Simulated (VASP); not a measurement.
Level of theory: PBE GGA, VASP's PBE PAW potentials (set 64) (plane waves; VASP 6.6.1).

A VASP calculation is set up with these files.

**POSCAR**
```
InAs
1
    0.0000000000     3.0929167400     3.0929167400
    3.0774521563     0.0000000000     3.0929167400
    3.0774521563     3.0929167400     0.0000000000
In As
1 1
Direct
  0.0000000000   0.0000000000   0.0000000000
  0.2500000000   0.2500000000   0.2500000000
```

KPOINTS:
```
Automatic mesh
0
G
10 10 10
0 0 0
```

**INCAR**
```
ALGO = Normal
EDIFF = 1E-7
ENCUT = 480
GGA = PE
ISIF = 2
ISMEAR = 1
LASPH = .TRUE.
LCHARG = .FALSE.
LMAXMIX = 4
LREAL = .FALSE.
LWAVE = .FALSE.
NELM = 100
PREC = Accurate
SIGMA = 0.1
SYSTEM = InAs
```

POTCAR, in this order: In_d As (PBE.64 set). Program: vasp_std.

What will the output report for the number of irreducible k-points (NKPTS), number of bands (NBANDS), largest plane-wave count, number of space-group operations, FFT grid (NGX, NGY, NGZ)?

- number of irreducible k-points (NKPTS): 102
- number of bands (NBANDS): 13
- largest plane-wave count: 1419
- number of space-group operations: 8
- FFT grid (NGX, NGY, NGZ): 32 × 32 × 32

The compound is InAs in the zinc blende structure. This cell was strained or had an atom moved on purpose.
